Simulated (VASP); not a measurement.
Given:

```yaml
crystal:
  lattice:
    - [3.54025, 0.00000, 0.00000]
    - [0.00000, 3.54025, 0.00000]
    - [0.00000, 0.00000, 3.54025]
  atoms:
    - { symbol: Fe, position: [0.00000, 0.00000, 0.00000], spin: 2.9 }
    - { symbol: Ni, position: [0.00000, 0.50000, 0.50000], spin: 0.6 }
    - { symbol: Ni, position: [0.50000, 0.00000, 0.50000], spin: 0.6 }
    - { symbol: Ni, position: [0.50000, 0.50000, 0.00000], spin: 0.6 }
```

Level of theory: PBE GGA, VASP's PBE PAW potentials (set 64) (plane waves; VASP). Numerical set-up: 480 eV cut-off, 8×8×8 Γ-centred mesh, first-order Methfessel-Paxton smearing of 0.10 eV, potentials Fe Ni.

Each row applies one change to this cell, which was relaxed at other settings and keeps the small stress of the first row; at a fixed cut-off the stress holds a Pulay part, so it need not integrate to ΔE exactly. Stress is in GPa, positive when the cell is compressed.

```tsv
change	ΔE (meV/atom)	σxx	σyy	σzz	largest shear component, with its sign (GPa)	largest force (eV/Å)	moment (μB)
none	0.0	0.56	0.56	0.56	0.00	0.000	4.80
biaxial strain of -4.0 % in the xz plane	56.9	22.16	15.14	22.16	0.00	0.000	4.59
biaxial strain of +3.0 % in the yz plane	?	?	?	?	?	?	?
uniaxial strain of -1.0 % along z	1.3	2.15	2.15	3.34	0.00	0.000	4.77
biaxial strain of -1.0 % in the xz plane	?	?	?	?	?	?	?
uniaxial strain of +2.0 % along z	2.8	-2.27	-2.27	-4.56	0.00	0.000	4.86
atom 4 (Ni) moved by -0.025 Å along y	0.6	0.59	0.60	0.60	0.00	0.201	4.80
uniaxial strain of +1.0 % along y	0.5	-0.91	-2.05	-0.91	0.00	0.000	4.83
```

Q: Fill in the missing entries.

A: 
- biaxial strain of -1.0 % in the xz plane, ΔE (meV/atom): 3.8
- biaxial strain of -1.0 % in the xz plane, σxx: 5.04
- biaxial strain of -1.0 % in the xz plane, σyy: 3.74
- biaxial strain of -1.0 % in the xz plane, σzz: 5.04
- biaxial strain of -1.0 % in the xz plane, largest shear component, with its sign (GPa): 0.00
- biaxial strain of -1.0 % in the xz plane, largest force (eV/Å): 0.000
- biaxial strain of -1.0 % in the xz plane, moment (μB): 4.74
- biaxial strain of +3.0 % in the yz plane, ΔE (meV/atom): 21.5
- biaxial strain of +3.0 % in the yz plane, σxx: -7.47
- biaxial strain of +3.0 % in the yz plane, σyy: -10.19
- biaxial strain of +3.0 % in the yz plane, σzz: -10.19
- biaxial strain of +3.0 % in the yz plane, largest shear component, with its sign (GPa): 0.00
- biaxial strain of +3.0 % in the yz plane, largest force (eV/Å): 0.000
- biaxial strain of +3.0 % in the yz plane, moment (μB): 4.95

Failed runs are left out, and for metals the shear rows, which the mesh's noise covers.

The compound is Ni3Fe in the L1_2 structure. The spin order is the one that the start imposed; others were not tried in this run.
